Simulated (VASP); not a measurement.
Level of theory: PBE GGA, VASP's PBE PAW potentials (set 64) (plane waves; VASP).

A VASP calculation is set up with these files.

**INCAR**
```
SYSTEM  =  ZrN
PREC  =  Accurate; ENCUT  =  620; LREAL  =  F
LASPH  =  T
EDIFF  =  1E-6; NELM  =  100; ALGO  =  Normal
LMAXMIX  =  4
ISMEAR  =  1; SIGMA  =  0.1
GGA  =  PE
IBRION  =  2; NSW  =  40; ISIF  =  3
EDIFFG  =  -0.02; PSTRESS  =  450
LWAVE  =  F; LCHARG  =  F
```

File POSCAR:
```
ZrN
1
   -0.0000000000     2.1969402432     2.1969402432
    2.1969402432     0.0000000000     2.1969402432
    2.1969402432     2.1969402432    -0.0000000000
Zr N
1 1
Direct
  0.0000000000   0.0000000000   1.0000000000
  0.5000000000   0.5000000000   0.5000000000
```

### KPOINTS
```
Automatic mesh
0
Gamma
14 14 14
0 0 0
```

POTCAR, in this order: Zr_sv N (PBE.64 set). Program: vasp_std.

Output

OSZICAR:
```
       N       E                     dE             d eps       ncg     rms          rms(c)
DAV:   1     0.149606211773E+03    0.14961E+03   -0.10757E+04  2504   0.164E+03
DAV:   2    -0.155358209552E+02   -0.16514E+03   -0.15589E+03  2876   0.412E+02
DAV:   3    -0.231061896924E+02   -0.75704E+01   -0.74716E+01  3424   0.898E+01
DAV:   4    -0.234237437765E+02   -0.31755E+00   -0.31738E+00  3304   0.164E+01
DAV:   5    -0.234321884151E+02   -0.84446E-02   -0.84434E-02  3464   0.221E+00    0.293E+01
DAV:   6    -0.200126936649E+02    0.34195E+01   -0.16166E+01  3000   0.367E+01    0.123E+01
DAV:   7    -0.199939525057E+02    0.18741E-01   -0.89866E-01  3376   0.855E+00    0.867E+00
DAV:   8    -0.199896969622E+02    0.42555E-02   -0.13693E-01  2948   0.395E+00    0.173E+00
DAV:   9    -0.199835164045E+02    0.61806E-02   -0.38523E-02  3336   0.146E+00    0.486E-01
DAV:  10    -0.199835732045E+02   -0.56800E-04   -0.24570E-03  2844   0.655E-01    0.244E-01
DAV:  11    -0.199835618097E+02    0.11395E-04   -0.18509E-04  2892   0.167E-01    0.347E-02
DAV:  12    -0.199835580839E+02    0.37259E-05   -0.42806E-06  3280   0.246E-02    0.404E-03
DAV:  13    -0.199835582853E+02   -0.20137E-06   -0.18808E-07  1540   0.580E-03
   1 F= -.14027120E+02 E0= -.14026824E+02  d E =-.140271E+02
```

OUTCAR:
```
------------------------ aborting loop because EDIFF is reached ----------------------------------------
  FORCE on cell =-STRESS in cart. coord.  units (eV):
  Direction    XX          YY          ZZ          XY          YZ          ZX
  --------------------------------------------------------------------------------------
  Total        5.9432691      5.9432691      5.9432691     -0.0000000      0.0000000      0.0000000
  in kB      449.0050734    449.0050734    449.0050734     -0.0000000      0.0000000      0.0000000
  external PRESSURE =      -0.9949266 kB  Pullay stress =     450.0000000 kB
  volume of cell :       21.21
      direct lattice vectors                 reciprocal lattice vectors
     0.000000000  2.196940243  2.196940243    -0.227589258  0.227589258  0.227589258
     2.196940243  0.000000000  2.196940243     0.227589258 -0.227589258  0.227589258
     2.196940243  2.196940243  0.000000000     0.227589258  0.227589258 -0.227589258
  FREE ENERGIE OF THE ION-ELECTRON SYSTEM (eV)
  ---------------------------------------------------
  free  energy   TOTEN  =       -19.9835582853 eV

  energy  without entropy=      -19.9826703814  energy(sigma->0) =      -19.98326232
  enthalpy is  TOTEN    =       -14.0271198158 eV   P V=        5.9564384695

 reached required accuracy - stopping structural energy minimisation
```
(Selected blocks of OUTCAR.)

The compound is ZrN in the rock salt structure. It was relaxed first under an external pressure of 45 GPa. The electron count is odd and the run is not spin-polarised, which forces a metal.
